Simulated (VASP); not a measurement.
Consider the following.

```
CELL_PARAMETERS angstrom
      0.00000     2.63174     2.60014
      2.72551     0.00000     2.60014
      2.72551     2.63174     0.00000
ATOMIC_POSITIONS crystal
  K  0.00000 0.00000 0.00000
  F  0.48535 0.51465 0.51465
```

Calculation: PBE GGA, VASP's PBE PAW potentials (set 64) (plane waves; VASP). Run with 520 eV cut-off, 8×8×8 Γ-centred mesh, Gaussian smearing of 0.050 eV, potentials K_sv F.

Problem. What does the run give for the energy per atom (σ→0), pressure, band gap (on the k-mesh) with the smallest direct gap where there is one?

Solution. 
The band gap (on the k-mesh) is 6.24 eV, the smallest direct gap (on the k-mesh) is 6.24 eV and the energy per atom (σ→0) is -4.133 eV/atom. The pressure comes out as 2.54 GPa.

The absolute energy has meaning only against runs of the same code, potentials and settings.

The compound is KF in the rock salt structure. The cell was not relaxed at this level, atoms are displaced from their ideal sites.
